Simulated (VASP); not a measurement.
Computed with AM05 GGA, VASP's PBE PAW potentials (set 64) (plane waves; VASP).

A VASP calculation is set up with these files.

**KPOINTS**
```
Automatic
0
G
 8 8 8
```

POSCAR:
```
MgSe
3.8960580
  0.0000000000   0.7071067612   0.7071067612
  0.7071067612   0.0000000000   0.7071067612
  0.7071067612   0.7071067612   0.0000000000
Mg Se
1 1
Direct
  0.0000000000   0.0000000000   1.0000000000
  0.5000000000   0.5000000000   0.5000000000
```

### INCAR
```
SYSTEM = MgSe
PREC = Accurate
ENCUT = 520
EDIFF = 1E-7
NELM = 100
ALGO = Normal
LREAL = .FALSE.
LASPH = .TRUE.
ISMEAR = 0
SIGMA = 0.05
GGA = AM
LMAXMIX = 4
LWAVE = .FALSE.
LCHARG = .FALSE.
ISIF = 2
```

POTCAR, in this order: Mg Se (PBE.64 set). Program: vasp_std.

Output of the run:

File OSZICAR:
```
       N       E                     dE             d eps       ncg     rms          rms(c)
DAV:   1     0.235201107611E+02    0.23520E+02   -0.36069E+03   472   0.803E+02
DAV:   2    -0.691566660037E+01   -0.30436E+02   -0.28789E+02   592   0.102E+02
DAV:   3    -0.797254906991E+01   -0.10569E+01   -0.10569E+01   568   0.259E+01
DAV:   4    -0.797614111244E+01   -0.35920E-02   -0.35920E-02   688   0.171E+00
DAV:   5    -0.797614614852E+01   -0.50361E-05   -0.50361E-05   608   0.517E-02    0.286E+00
DAV:   6    -0.771145941090E+01    0.26469E+00   -0.54418E-01   512   0.342E+00    0.179E+00
DAV:   7    -0.766441848741E+01    0.47041E-01   -0.22188E-01   592   0.236E+00    0.872E-01
DAV:   8    -0.766292289906E+01    0.14956E-02   -0.93194E-03   528   0.707E-01    0.182E-01
DAV:   9    -0.766289037753E+01    0.32522E-04   -0.12820E-04   640   0.865E-02    0.108E-01
DAV:  10    -0.766290826105E+01   -0.17884E-04   -0.14026E-04   560   0.697E-02    0.249E-02
DAV:  11    -0.766290478532E+01    0.34757E-05   -0.19002E-05   536   0.215E-02    0.801E-03
DAV:  12    -0.766290502763E+01   -0.24231E-06   -0.12747E-06   560   0.709E-03    0.177E-03
DAV:  13    -0.766290498576E+01    0.41870E-07   -0.24577E-08   344   0.124E-03
   1 F= -.76629050E+01 E0= -.76629050E+01  d E =-.120298E-14
```

OUTCAR:
```
------------------------ aborting loop because EDIFF is reached ----------------------------------------
  FORCE on cell =-STRESS in cart. coord.  units (eV):
  Direction    XX          YY          ZZ          XY          YZ          ZX
  --------------------------------------------------------------------------------------
  Total       -0.4577040     -0.4577040     -0.4577040      0.0000000      0.0000000      0.0000000
  in kB      -17.5361427    -17.5361427    -17.5361427      0.0000000      0.0000000      0.0000000
  external PRESSURE =     -17.5361427 kB  Pullay stress =       0.0000000 kB
  volume of cell :       41.82
      direct lattice vectors                 reciprocal lattice vectors
     0.000000000  2.754928954  2.754928954    -0.181492884  0.181492884  0.181492884
     2.754928954  0.000000000  2.754928954     0.181492884 -0.181492884  0.181492884
     2.754928954  2.754928954  0.000000000     0.181492884  0.181492884 -0.181492884
 POSITION                                       TOTAL-FORCE (eV/Angst)
 -----------------------------------------------------------------------------------
      0.00000      0.00000      0.00000         0.000000     -0.000000      0.000000
      2.75493      2.75493      2.75493        -0.000000      0.000000     -0.000000
 -----------------------------------------------------------------------------------
    total drift:                               -0.000000     -0.000000      0.000000
  FREE ENERGIE OF THE ION-ELECTRON SYSTEM (eV)
  ---------------------------------------------------
  free  energy   TOTEN  =        -7.6629049858 eV

  energy  without entropy=       -7.6629049858  energy(sigma->0) =       -7.66290499
```
(Selected blocks of OUTCAR.)

The compound is MgSe in the rock salt structure. This cell is one point of a volume scan, at 1.03 of the reference volume.
